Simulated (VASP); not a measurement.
A convergence study with VASP on PbTiO3: one setting is varied, all else stays as given below, so the limit is that of these other settings.

```yaml
crystal:
  lattice:
    - [3.88830, 0.00000, 0.00000]
    - [0.00000, 3.88830, 0.00000]
    - [0.00000, 0.00000, 21.81171]
  atoms:
    - { symbol: Ti, position: [0.50000, 0.50000, 0.40174] }
    - { symbol: Ti, position: [0.50000, 0.50000, 0.59144] }
    - { symbol: Pb, position: [0.00000, 0.00000, 0.48938] }
    - { symbol: Pb, position: [0.00000, 0.00000, 0.67907] }
    - { symbol: O, position: [0.50000, 0.50000, 0.32093] }
    - { symbol: O, position: [0.00000, 0.50000, 0.41578] }
    - { symbol: O, position: [0.50000, 0.00000, 0.41578] }
    - { symbol: O, position: [0.50000, 0.50000, 0.51062] }
    - { symbol: O, position: [0.00000, 0.50000, 0.60547] }
    - { symbol: O, position: [0.50000, 0.00000, 0.60547] }
```

These are PBE GGA, VASP's PBE PAW potentials (set 64) (plane waves; VASP) values and carry that method's errors. The tightest run used: 400 eV cut-off, 16×16×1 Γ-centred mesh, Fermi-Dirac smearing of 0.020 eV, potentials Ti_sv Pb_d O.

**Question.** The settings run are 2×2×1 mesh; 3×3×1 mesh; 4×4×1 mesh; 5×5×1 mesh; 7×7×1 mesh; 9×9×1 mesh; 10×10×1 mesh; 12×12×1 mesh; 14×14×1 mesh; 16×16×1 mesh. From which on does the energy per atom stay within 0.005 eV/atom of the tightest run?

**Answer.** From 4×4×1 mesh on: it is off by 0.0014 there and by no more than 0.005 in any finer run, while 3×3×1 mesh is off by 0.0086.
```
setting       E (eV/atom)  largest force (eV/Å)  irreducible k-points  difference judged (eV/atom)
------------  -----------  --------------------  --------------------  ---------------------------
2×2×1 mesh        -7.1440                 3.882                     3                       0.0208
3×3×1 mesh        -7.1146                 3.513                     3                       0.0086
4×4×1 mesh        -7.1246                 3.489                     6                       0.0014
5×5×1 mesh        -7.1242                 3.371                     6                       0.0010
7×7×1 mesh        -7.1224                 3.482                    10                       0.0008
9×9×1 mesh        -7.1231                 3.476                    15                       0.0001
10×10×1 mesh      -7.1230                 3.503                    21                       0.0002
12×12×1 mesh      -7.1232                 3.467                    28                       0.0000
14×14×1 mesh      -7.1233                 3.473                    36                       0.0001
16×16×1 mesh      -7.1232                 3.484                    45                       0.0000
```

Left out are rungs that failed or repeat a setting and relaxations that didn't move; long series are thinned to 24 rows.

The cell is a sheet or thin cut with vacuum, built from a generated structure.
